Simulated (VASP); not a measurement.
These are LDA (Ceperley-Alder, Perdew-Zunger), VASP's LDA PAW potentials (set 64) (plane waves; VASP) values and carry that method's errors.

The input files of a VASP run:

KPOINTS:
```
k-points along high-symmetry lines
8
Line-mode
Reciprocal
  0.000000   0.000000   0.000000 ! GAMMA
 -0.500000   0.500000   0.000000 ! Y

 -0.500000   0.500000   0.000000 ! Y
 -0.265662   0.734338   0.000000 ! C_0

  0.265662   0.265662   0.000000 ! SIGMA_0
  0.000000   0.000000   0.000000 ! GAMMA

  0.000000   0.000000   0.000000 ! GAMMA
  0.000000   0.000000   0.500000 ! Z

  0.000000   0.000000   0.500000 ! Z
  0.265662   0.265662   0.500000 ! A_0

 -0.265662   0.734338   0.500000 ! E_0
 -0.500000   0.500000   0.500000 ! T

 -0.500000   0.500000   0.500000 ! T
 -0.500000   0.500000   0.000000 ! Y

  0.000000   0.000000   0.000000 ! GAMMA
  0.000000   0.500000   0.000000 ! S

  0.000000   0.500000   0.000000 ! S
  0.000000   0.500000   0.500000 ! R

  0.000000   0.500000   0.500000 ! R
  0.000000   0.000000   0.500000 ! Z

  0.000000   0.000000   0.500000 ! Z
 -0.500000   0.500000   0.500000 ! T
```

POSCAR:
```
ZrGe2
7.6420260
  0.2457914870  -0.9693227589   0.0000000000
  0.2457914870   0.9693227589   0.0000000000
  0.0000000000   0.0000000000   0.4892601395
Zr Ge
2 4
Cartesian
  0.2457914870   0.7663489438   0.1223150349
  0.2457914870  -0.7663489438   0.3669451046
  0.2457914870   0.1149947756   0.1223150349
  0.2457914870  -0.1149947756   0.3669451046
  0.2457914870   0.4844528452   0.3669451046
  0.2457914870  -0.4844528452   0.1223150349
```

INCAR:
```
SYSTEM  =  ZrGe2
PREC  =  Accurate; ENCUT  =  400; LREAL  =  .FALSE.
LASPH  =  .TRUE.; ICHARG  =  11
EDIFF  =  1E-7; NELM  =  100; ALGO  =  Normal
LMAXMIX  =  4
ISMEAR  =  0; SIGMA  =  0.05
LWAVE  =  .FALSE.; LCHARG  =  .FALSE.; LORBIT  =  11
```

POTCAR, in this order: Zr_sv Ge_d (LDA.64 set). Program: vasp_std. Read from the step before: CHGCAR.

The resulting files:

### OSZICAR
```
       N       E                     dE             d eps       ncg     rms          rms(c)
DAV:   1     0.921890413569E+03    0.92189E+03   -0.32444E+04 10936   0.375E+03
DAV:   2     0.136217963527E+03   -0.78567E+03   -0.75664E+03  8552   0.952E+02
DAV:   3    -0.239604002393E+02   -0.16018E+03   -0.15452E+03  9656   0.248E+02
DAV:   4    -0.403450606071E+02   -0.16385E+02   -0.16104E+02 12560   0.742E+01
DAV:   5    -0.412926059490E+02   -0.94755E+00   -0.94549E+00 12160   0.159E+01
DAV:   6    -0.413262041270E+02   -0.33598E-01   -0.33594E-01 13880   0.237E+00
DAV:   7    -0.413268222886E+02   -0.61816E-03   -0.61812E-03 11040   0.334E-01
DAV:   8    -0.413268685479E+02   -0.46259E-04   -0.46260E-04 13704   0.717E-02
DAV:   9    -0.413268695760E+02   -0.10282E-05   -0.10274E-05 11968   0.111E-02
DAV:  10    -0.413268696302E+02   -0.54202E-07   -0.54196E-07  8880   0.240E-03
   1 F= -.41326870E+02 E0= -.41324288E+02  d E =-.516398E-02
```

File OUTCAR:
```
 val. band max:        9.2947773637   @ k =   0.0000   0.2143   0.0000

 cond. band min:       9.3330888282   @ k =  -0.0714   0.0714   0.5000



 k-point     1 :       0.0000    0.0000    0.0000
  band No.  band energies     occupation
      1     -39.4270      2.00000
      2     -39.4151      2.00000
      3     -17.7949      2.00000
      4     -17.6774      2.00000
      5     -17.6608      2.00000
      6     -17.6530      2.00000
      7     -17.6369      2.00000
      8     -17.6089      2.00000
      9     -15.6394      2.00000
     10     -15.6269      2.00000
     11     -15.5769      2.00000
     12     -15.5118      2.00000
     13     -15.4992      2.00000
     14     -15.4945      2.00000
     15     -15.4881      2.00000
     16     -15.4382      2.00000
     17     -15.4323      2.00000
     18     -15.4241      2.00000
     19     -15.4199      2.00000
     20     -15.3947      2.00000
     21     -15.3943      2.00000
     22     -15.3894      2.00000
     23     -15.3799      2.00000
     24     -15.3333      2.00000
     25     -15.3142      2.00000
     26     -15.3130      2.00000
     27     -15.2716      2.00000
     28     -15.2397      2.00000
     29      -3.5517      2.00000
     30      -1.7754      2.00000
     31       0.6379      2.00000
     32       4.9542      2.00000
     33       6.3829      2.00000
     34       6.3855      2.00000
     35       6.4248      2.00000
     36       6.5017      2.00000
     37       7.0386      2.00000
     38       7.2198      2.00000
     39       7.2239      2.00000
     40       9.0330      2.00000
     41      10.5625      0.00000
     42      10.7433      0.00000
     43      10.8717      0.00000
     44      11.2879      0.00000
     45      11.5091      0.00000
     46      11.5398      0.00000
     47      12.0237      0.00000
     48      12.1900      0.00000

 k-point     2 :      -0.0714    0.0714    0.0000
  band No.  band energies     occupation
      1     -39.4270      2.00000
...
```

The density is held fixed in this step, so its total energy and stress have no physical meaning.

The structure comes from a computed database's ZrGe2 entry (Cmcm); how it stands against other phases isn't given here. It was relaxed first, which changed the volume by -5 %.
